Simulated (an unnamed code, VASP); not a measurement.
**GaN in two plane-wave programs**

Aim: how closely do two programs agree when they are given the same cell, functional and k mesh? The cell is generated by rule, not measured, and may not be a known phase. The structure shown is the end of the unnamed-code relaxation below.

Program: the unnamed code. Level of theory: plane waves, with VASP 6.6.1 beside it; r2SCAN. Results are calculated unless marked as measured.

## (1) The starting structure

Symmetry: I-4m2, No. 119, tetragonal system. The conventional cell has a = 3.111 Å, b = 3.111 Å, c = 4.600 Å, α = 90.00°, β = 90.00°, γ = 90.00°. Ga has 4 N at 1.93 Å nearest. N has 4 Ga at 1.93 Å nearest. Farther neighbours and most contacts between anions are not listed.

## (2) the unnamed code: relaxation, r2SCAN

The unnamed code runs on its default PAW (the set named soft_2) files.

This run makes the geometry at which the two programs are then compared.

input.yaml

```yaml
crystal:
  lattice:
    - [3.111, 0.0, 0.0]
    - [0.0, 3.111, 0.0]
    - [0.0, 0.0, 4.6552671252]
  atoms:
    - { symbol: Ga, position: [0.0, 0.0, 0.0] }
    - { symbol: "N", position: [0.5, 0.0, 0.25] }
    - { symbol: Ga, position: [0.5, 0.5, 0.5] }
    - { symbol: "N", position: [0.0, 0.5, 0.75] }
kpoints:
  mp_grid: { grid: [8, 8, 6] }
scf:
  occupations: { method: fixed }
  max_iter: 120
hamiltonian:
  xc: r2scan
output: {}
relax:
  f_tol: 0.01
  max_steps: 40
  cell: { fix: [a, b, angles] }
```

Command:

```
$ dft run input.yaml --threads 4 --pin off --max-ram 10240MiB --backend cpu --events-out ev --progress --plain --runs-dir out
```

Numbers of over 12 decimals in the logs are rounded to 6 here.

Output:

```text
Engine: dft, x86_64-unknown-linux-gnu
Pseudopotentials: kind: paw
Pseudopotential: Ga, paw, valence charge 13, recommended cutoff 500 eV (meta_gga), Ga.paw
Pseudopotential: N, paw, valence charge 5, recommended cutoff 500 eV (meta_gga), N.paw
Functional definition: r2SCAN
  parameter k0 = 0.174
  parameter k1 = 0.065
  parameter a1 = 4.9479
  exchange = r2scan_x(k0 = k0, k1 = k1, a1 = a1)
  correlation = r2scan_c
Crystal: 4 atoms, lattice volume = 45.055 Å³
Basis set: ecut = 500 eV, 1157 PW (Γ), exchange–correlation on 96×96×144 points (64 copies of the dense FFT grid, shifted against one another)
Bands: 22, of which v1, the nominal top of the filled ones, is band 18 counted from 1 (17 counted from 0)
Symmetry: 16 space group operations
Space group: I-4m2 (ITA 119), of the structure as read, at distance tolerance 3.6e-5 Å
k-points: 60 of 384 (time reversal used)
Non-local potential: Ga, projectors of the file, l = 0: 2, l = 1: 2, l = 2: 3, l = 3: 1
Non-local potential: N, projectors of the file, l = 0: 2, l = 1: 2, l = 2: 1
PAW form: soft (Blöchl's): semilocal exchange-correlation on the pseudo side does not see the compensation charge
PAW frozen core: Ga, regenerated for the run's functional (the file was generated under x = pbe(κ = 0.804, μ = 0.219515), c = pbe(β = 0.066725))
PAW frozen core: N, regenerated for the run's functional (the file was generated under x = pbe(κ = 0.804, μ = 0.219515), c = pbe(β = 0.066725))
PAW one-centre angular grid: Ga, 590 points (default); XC on 160 Gauss nodes
PAW one-centre angular grid: N, 302 points (default); XC on 160 Gauss nodes
Initial density: superposition of atomic densities (neutral atoms: chi_scale 0, normalization atom), corrected by the library's trained network
Initial wavefunctions: pseudopotential atomic-orbital guess
Functional: x = r2scan, c = r2scan; τ floored in thin density (d = 2e-4 eV/Å³)
SCF iter   1: F=—  HF=-8352.635410 eV  |F-HF|=—  |Δ(HF+E_count)|=         —  Δρ=1.25e-2  dr2=2.70e-2  dr2_τ=1.96e-1  ethr=1.77e-3  ⟨swp⟩=4.6  Hψ=4800  notcnv=0  defer=90
preconditioner: auto → none  [insulator: Δε(μ)=2.091 eV  Ē_g=17.645 eV  n_scr=14 (ndim 8)  ℏωp=33.2 eV  f_vac=0.000  ε∞_Penn≈4.5]
SCF iter   2: F=—  HF=-8352.700093 eV  |F-HF|=—  |Δ(HF+E_count)|=   6.47e-2  Δρ=4.61e-3  dr2=5.98e-3  dr2_τ=2.19e-4  ethr=7.51e-5  ⟨swp⟩=2.9  Hψ=3101  notcnv=0  defer=120
SCF iter   3: F=—  HF=-8352.700213 eV  |F-HF|=—  |Δ(HF+E_count)|=   1.20e-4  Δρ=3.20e-3  dr2=1.49e-3  dr2_τ=1.24e-4  ethr=1.66e-5  ⟨swp⟩=2.0  Hψ=2406  notcnv=0  defer=120
SCF iter   4: F=—  HF=-8352.700409 eV  |F-HF|=—  |Δ(HF+E_count)|=   1.95e-4  Δρ=7.42e-4  dr2=1.89e-4  dr2_τ=6.11e-5  ethr=4.14e-6  ⟨swp⟩=3.0  Hψ=2520  notcnv=0  defer=120
SCF iter   5: F=—  HF=-8352.700391 eV  |F-HF|=—  |Δ(HF+E_count)|=   1.76e-5  Δρ=1.44e-4  dr2=8.99e-6  dr2_τ=5.16e-7  ethr=5.25e-7  ⟨swp⟩=2.0  Hψ=2233  notcnv=0  defer=104
SCF iter   6: F=—  HF=-8352.700392 eV  |F-HF|=—  |Δ(HF+E_count)|=   6.95e-7  Δρ=9.74e-5  dr2=4.10e-6  dr2_τ=2.35e-7  ethr=2.50e-8  ⟨swp⟩=2.0  Hψ=2387  notcnv=0
SCF iter   7: F=—  HF=-8352.700391 eV  |F-HF|=—  |Δ(HF+E_count)|=   5.47e-7  Δρ=4.81e-5  dr2=1.01e-6  dr2_τ=1.11e-8  ethr=1.14e-8  ⟨swp⟩=1.4  Hψ=1455  notcnv=0
SCF iter   8: F=-8352.700391 eV  HF=-8352.700391 eV  |F-HF|=2.97e-8  |Δ(HF+E_count)|=   1.84e-7  Δρ=1.01e-5  dr2=4.65e-8  dr2_τ=3.97e-10  ethr=2.78e-10  ⟨swp⟩=3.0  Hψ=5311  notcnv=0
SCF 1 converged in 8 iterations: F = -8352.700391 eV  dr2 = 4.65e-8
  greatest PAW one-centre occupation: 0.995 electrons in one spin orbital (limit 2), on the Ga atom at site 2 (counted from 0), in its partial waves of l = 2
relax step   1: F+E_penalty+E_count = -8352.70039100 eV  Δ(F+E_penalty+E_count) = +0.000e0 eV  max|allowed force component| = 3.123e-17 eV/Å  Δτ_max = 0.0000 Å  P = +1.729 GPa  Ω = 45.055 Å³  fix = [a, b, alpha, beta, gamma]  reactions: a +4.555, b +4.555 GPa  (8 SCF iters, dr2 threshold 1.00e-7 eV, accepted)
[...]
relax step   2: F+E_penalty+E_count = -8352.70647637 eV  Δ(F+E_penalty+E_count) = -6.085e-3 eV  max|allowed force component| = 3.123e-17 eV/Å  Δτ_max = 0.0000 Å  P = +3.465 GPa  Ω = 44.694 Å³  energy of the carried Pulay correction = +2.293e-4 eV  fix = [a, b, alpha, beta, gamma]  reactions: a +5.831, b +5.831 GPa  (5 SCF iters, dr2 threshold 4.00e-7 eV, accepted)
[...]
relax step   3: F+E_penalty+E_count = -8352.70726505 eV  Δ(F+E_penalty+E_count) = -7.887e-4 eV  max|allowed force component| = 1.596e-16 eV/Å  Δτ_max = 0.0000 Å  P = +4.316 GPa  Ω = 44.522 Å³  energy of the carried Pulay correction = +3.394e-4 eV  fix = [a, b, alpha, beta, gamma]  reactions: a +6.468, b +6.468 GPa  (5 SCF iters, dr2 threshold 4.00e-7 eV, accepted)
[...]
relax step   4: F+E_penalty+E_count = -8352.70694880 eV  Δ(F+E_penalty+E_count) = +3.162e-4 eV  max|allowed force component| = 1.353e-16 eV/Å  Δτ_max = 0.0000 Å  P = +4.313 GPa  Ω = 44.522 Å³  fix = [a, b, alpha, beta, gamma]  reactions: a +6.467, b +6.467 GPa  stress off target by 3.61e-3 GPa on what of the cell is left free  SCF on the basis re-selected at this cell (its energy is not comparable with the rows above)  (5 SCF iters)
basis re-selected at this cell: Δ(F+E_penalty+E_count) = +3.162e-4 eV, ΔP = -0.003 GPa vs the last step (what re-selecting the basis moved, of the pressure what is left beyond the Pulay correction that the steps carried, after the strain that the cell walked since its last selection, with what the two solves' SCF thresholds leave and, on support functions, any second-order correction that the steps lacked; it is no m [...]
SCF converged after 5 iterations
Free energy (F): -8352.706949 eV
Harris-Foulkes:  -8352.706949 eV  (|F-HF|=7.28e-12)
Internal energy: -8352.706949 eV  (E = F + TS)
E sigma→0 (E₀):  -8352.706949 eV
Fermi energy:    9.878652 eV
--- Per-component energies (eV) ---
  E_band       = -19.365804
  E_kinetic    = 495.994424
  E_local      = -3861.492866  (includes V_loc(G=0)·N_el)
  E_nonlocal   = 952.881476
  E_hartree    = 1784.848949
  E_xc         = -244.239282
  E_vxc        = -288.235478  (∫ρ·V_xc dr)
  E_paw        = -4274.295937  (= ΣΔE_a)
  E_vpaw       = -903.943627  (= ΣTr[D̂ρ^β])
  E_aug_tail   = -0.000046  (compensation charges beyond the density's cutoff)
  E_vtau       = 15.732443  (kinetic-family band-sum trace: ∫τ·v_τ [+ j·A + Jᵃ·Aᵃ] dr)
  E_ewald      = -3205.038398
  E_core_change = -1.365269  (= ΣΔE_core)
  E_smearing   = -0.000000  (= −TS)
  E_closure    = 0.000000  (closes the sum)
  Σ components = -8352.706949   (vs F -8352.706949, Δ=0.00e0)
--- Forces (eV/Å), atoms counted from 1 ---
  atom   1  Ga    -0.00000000     0.00000000     0.00000000
  atom   2  N      0.00000000     0.00000000    -0.00000000
  atom   3  Ga    -0.00000000     0.00000000     0.00000000
  atom   4  N      0.00000000    -0.00000000     0.00000000
  max |Σ_I F_I| component: 7.63e-17 eV/Å
--- Stress (GPa, compression-positive) ---
        6.467076       0.000000       0.000000
        0.000000       6.467076      -0.000000
        0.000000      -0.000000       0.003614
  P = ⅓ Tr σ = 4.3126 GPa (43.126 kbar)
--- Relaxed structure (3 steps of the walk, 3 accepted, 1 SCFs on fresh bases) ---
  F+E_penalty+E_count = -8352.70694880 eV   max|allowed force component| = 1.353e-16 eV/Å   (the final SCF, on the basis selected at the relaxed cell)
  cell:  # Å, volume = 44.5219 Å³
    - [3.111, 0.0, 0]
    - [0.0, 3.111, 0]
    - [0, 0, 4.600173]
  atoms:
    - { symbol: Ga, position: [0, 0, 0] }
    - { symbol: N, position: [0.5, 0, 0.250000] }
    - { symbol: Ga, position: [0.5, 0.5, 0.500000] }
    - { symbol: N, position: [0, 0.5, 0.750000] }
```

It took 20 s on 4 threads of Intel Xeon Platinum 8175M at 2.50GHz (Skylake/Cascade Lake), shared host; peak memory 0.56 GiB.

The column dr2 measures how far the density is from self-consistency, as an energy; F and HF (Harris–Foulkes) agree once it is small.

## (3) VASP: single point, r2SCAN

The same cell, functional and mesh now go to VASP, with its own data sets.

Lines of VASP's logs that name or quote its potential files are left out.

INCAR

```
SYSTEM = GaN
PREC = Accurate
ENCUT = 660
EDIFF = 1E-06
NELM = 120
ISMEAR = 0
SIGMA = 0.01
LREAL = .FALSE.
ALGO = Normal
METAGGA = R2SCAN
LASPH = .TRUE.
NBANDS = 24
LORBIT = 11
LWAVE = .FALSE.
LCHARG = .FALSE.
ISIF = 2
GGA_COMPAT = .FALSE.
EFERMI = MIDGAP
LMIXTAU = .TRUE.
```

POSCAR

```
GaN
1.0
    3.1110000000      0.0000000000      0.0000000000
    0.0000000000      3.1110000000      0.0000000000
    0.0000000000      0.0000000000      4.6001728144
Ga N
2 2
Direct
    0.0000000000      0.0000000000      0.0000000000
    0.5000000000      0.5000000000      0.5000000000
    0.5000000000      0.0000000000      0.2500000000
    0.0000000000      0.5000000000      0.7500000000
```

KPOINTS

```
Automatic mesh
0
Gamma
8 8 6
0 0 0
```

Potentials, in the order of the species: Ga_d and N (PBE family, release 64).

Command:

```
$ mpirun -np 1 vasp_std
```

Output:

```text
[banner, memory and clock lines left out]
running    1 mpi-ranks, on    1 nodes
 distrk:  each k-point on    1 cores,    1 groups
 distr:  one band on    1 cores,    1 groups

 POSCAR found type information on POSCAR GaN
 POSCAR found :  2 types and       4 ions
|                                                                             |
|               ----> ADVICE to this user running VASP <----                  |
|                                                                             |
|     You enforced a specific xc type in the INCAR file but a different       |
|     [... a line on the potential file left out ...]
|     I HOPE YOU KNOW WHAT YOU ARE DOING!                                     |
|                                                                             |

 LDA part: xc-table for (None), standard interpolation
 POSCAR, INCAR and KPOINTS ok, starting setup
 FFT: planning ... GRIDC
 FFT: planning ... GRID_SOFT
 FFT: planning ... GRID
 WAVECAR not read
 entering main loop
       N       E                     dE             d eps       ncg     rms          rms(c)
DAV:   1     0.266420012891E+03    0.26642E+03   -0.21680E+04  3304   0.327E+03
DAV:   2    -0.183802680516E+02   -0.28480E+03   -0.27223E+03  3128   0.571E+02
DAV:   3    -0.524433030385E+02   -0.34063E+02   -0.33765E+02  3352   0.158E+02
DAV:   4    -0.536199750100E+02   -0.11767E+01   -0.11739E+01  3896   0.322E+01
DAV:   5    -0.536394450485E+02   -0.19470E-01   -0.19465E-01  3328   0.367E+00    0.103E+01
DAV:   6    -0.443975264773E+02    0.92419E+01   -0.98339E+00  4824   0.564E+01    0.325E+00
DAV:   7    -0.432474436358E+02    0.11501E+01   -0.18617E+00  3048   0.121E+01    0.237E+00
DAV:   8    -0.458706081412E+02   -0.26232E+01   -0.13970E+00  3888   0.137E+01    0.207E+00
DAV:   9    -0.435828374913E+02    0.22878E+01   -0.96555E-01  3040   0.102E+01    0.194E-01
DAV:  10    -0.437417077040E+02   -0.15887E+00   -0.13638E-01  3232   0.419E+00    0.252E-01
DAV:  11    -0.437454124222E+02   -0.37047E-02   -0.10224E-02  3600   0.921E-01    0.284E-01
DAV:  12    -0.437430910120E+02    0.23214E-02   -0.54104E-04  4184   0.323E-01    0.258E-01
DAV:  13    -0.437471676847E+02   -0.40767E-02   -0.66836E-03  4288   0.206E+00    0.221E-01
DAV:  14    -0.437486369060E+02   -0.14692E-02   -0.21827E-03  3416   0.510E-01    0.303E-01
DAV:  15    -0.437482987603E+02    0.33815E-03   -0.46313E-04  4056   0.582E-01    0.240E-01
DAV:  16    -0.437481885199E+02    0.11024E-03   -0.11658E-03  4256   0.966E-01    0.671E-02
DAV:  17    -0.437482354035E+02   -0.46884E-04   -0.28342E-04  4520   0.319E-01    0.451E-03
DAV:  18    -0.437482522663E+02   -0.16863E-04   -0.55516E-05  2984   0.815E-02    0.810E-03
DAV:  19    -0.437482518358E+02    0.43052E-06   -0.18350E-06  2896   0.141E-02
   1 F= -.43748252E+02 E0= -.43748252E+02  d E =0.000000E+00
```

Hardware: 1 MPI rank of Intel Xeon Platinum 8488C (Sapphire Rapids), shared host.

OUTCAR, selected parts (step 3):

```text
ion  position               nearest neighbor table
   1  0.000  0.000  0.000-   3 1.93   4 1.93   4 1.93   3 1.93
   2  0.500  0.500  0.500-   3 1.93   4 1.93   3 1.93   4 1.93
   3  0.500  0.000  0.250-   1 1.93   2 1.93   2 1.93   1 1.93
   4  0.000  0.500  0.750-   1 1.93   2 1.93   1 1.93   2 1.93

  LATTYP: Found a simple tetragonal cell.
 ALAT       =     3.1110000000
 C/A-ratio  =     1.4786797860

 Subroutine GETGRP returns: Found  8 space group operations
 (whereof  8 operations were pure point group operations)

The static configuration has the point symmetry D_2d.

 Found     60 irreducible k-points:

   k-points           NKPTS =     60   k-points in BZ     NKDIM =     60   number of bands    NBANDS=     24

   dimension x,y,z NGX =    28 NGY =   28 NGZ =   40
   dimension x,y,z NGXF=    56 NGYF=   56 NGZF=   80

   ENCUT  =  660.0 eV  48.51 Ry    6.96 a.u.   6.52  6.52  9.64*2*pi/ulx,y,z

   NELECT =      36.0000    total number of electrons

 k-points in reciprocal lattice and weights: Automatic mesh
   0.00000000  0.00000000  0.00000000       0.003
   0.12500000  0.00000000  0.00000000       0.010
   0.25000000  0.00000000  0.00000000       0.010
   0.37500000  0.00000000  0.00000000       0.010
   0.50000000  0.00000000  0.00000000       0.005
   0.12500000  0.12500000  0.00000000       0.010
   0.25000000  0.12500000  0.00000000       0.021
   0.37500000  0.12500000  0.00000000       0.021
   0.50000000  0.12500000  0.00000000       0.010
[...]
0.50000000  0.37500000  0.50000000       0.010
   0.50000000  0.50000000  0.50000000       0.003

 average (electrostatic) potential at core
       1 -68.0015       2 -68.0015       3 -64.6847       4 -64.6847

 E-fermi :   6.5107

 k-point     1 :       0.0000    0.0000    0.0000
  band No.  band energies     occupation
    ...
     14       2.6828      2.00000
     15       2.6828      2.00000
     16       5.1703      2.00000
     17       5.3998      2.00000
     18       5.3998      2.00000
     19       7.6216      0.00000
     20       9.3270      0.00000
     21      13.2379      0.00000
     22      16.4793      0.00000
     23      16.4793      0.00000
    ...

 k-point     2 :       0.1250    0.0000    0.0000
  band No.  band energies     occupation
    ...
     14       1.9545      2.00000
     15       2.8318      2.00000
     16       4.3048      2.00000
     17       4.9065      2.00000
     18       5.3618      2.00000
     19       8.5252      0.00000
     20       9.9737      0.00000
     21      13.6891      0.00000
     22      15.8116      0.00000
     23      16.6604      0.00000
    ...

 k-point     3 :       0.2500    0.0000    0.0000
  band No.  band energies     occupation
    ...
     14       0.8217      2.00000
     15       2.5540      2.00000
     16       3.2445      2.00000
     17       4.1151      2.00000
     18       5.2202      2.00000
     19       9.8879      0.00000
     20      11.1481      0.00000
     21      14.3344      0.00000
     22      14.9142      0.00000
     23      16.8691      0.00000
    ...

  Total        2.0403693      2.0403693      0.2579759      0.0000000      0.0000000      0.0000000
  in kB       73.4252103     73.4252103      9.2835797      0.0000000      0.0000000      0.0000000
  external PRESSURE =      52.0446668 kB  Pullay stress =       0.0000000 kB

  energy-cutoff  :      660.00
  volume of cell :       44.52
      direct lattice vectors                 reciprocal lattice vectors
     3.111000000  0.000000000  0.000000000     0.321440051  0.000000000  0.000000000
     0.000000000  3.111000000  0.000000000     0.000000000  0.321440051  0.000000000
     0.000000000  0.000000000  4.600172814     0.000000000  0.000000000  0.217383138

 POSITION                                       TOTAL-FORCE (eV/Angst)
 -----------------------------------------------------------------------------------
      0.00000      0.00000      0.00000         0.000000     -0.000000     -0.000000
      1.55550      1.55550      2.30009        -0.000000      0.000000      0.000000
      1.55550      0.00000      1.15004        -0.000000      0.000000     -0.000000
      0.00000      1.55550      3.45013        -0.000000      0.000000     -0.000000
 -----------------------------------------------------------------------------------
    total drift:                                0.000000      0.000000      0.000000

  FREE ENERGIE OF THE ION-ELECTRON SYSTEM (eV)
  ---------------------------------------------------
  free  energy   TOTEN  =       -43.7482518358 eV

  energy  without entropy=      -43.7482518358  energy(sigma->0) =      -43.74825184

 total charge
# of ion       s       p       d       tot
------------------------------------------
    1        0.762   0.910  10.207  11.879
    2        0.762   0.910  10.207  11.879
    3        1.229   2.558   0.000   3.787
    4        1.229   2.558   0.000   3.787
--------------------------------------------------
tot          3.983   6.936  20.414  31.332

[... 3 further parts left out ...]
```

The run ends at a pressure of 5.20 GPa.

## (4) Comparison

Known differences besides the potentials themselves: VASP keeps PBE cores, the unnamed code makes them for the functional; fixed occupations in the unnamed code, narrow Gaussian smearing in VASP; the cutoff is 500 eV in the unnamed code and 660 eV in VASP; the unnamed code's pressure holds a Pulay correction, VASP's none. Total energies have different zeros and are not compared.

The two programs side by side:

| quantity | unnamed code | VASP | difference |
| --- | --- | --- | --- |
| pressure (GPa) | 4.31 | 5.20 | -0.89 |
| gap on the k mesh (eV) | 2.232 | 2.222 | +0.010 |

A gap on the mesh is an upper bound, since the band edges may lie between its points.

## (5) Results

| Property | Result |
| --- | --- |
| difference in gap on the k mesh (single point, r2SCAN) | 0.0097 eV |
| difference in pressure (single point, r2SCAN) | -0.89 GPa |

**Reading.** The difference in pressure is -0.89 GPa (single point, r2SCAN), within the 1 GPa picked in this series as the mark of a large difference. Such differences can come from data sets, numerical settings and the points named under the comparisons, not from the functional's error against experiment.

[Lines on the potential files, build, host, timing and source positions are cut from VASP's logs without a mark.]

[Logs are printed without paths, hosts, clocks, repeated set-up lines and the standing remarks that a program may print on its own settings, such as how far it seeks lower states.]

[Hosts, paths, dates, database ids (printed as entryN), source tags and the programs' standing remarks are cut or masked in the printed files.]

[VASP runs that did not converge can be left out without a line of their own.]
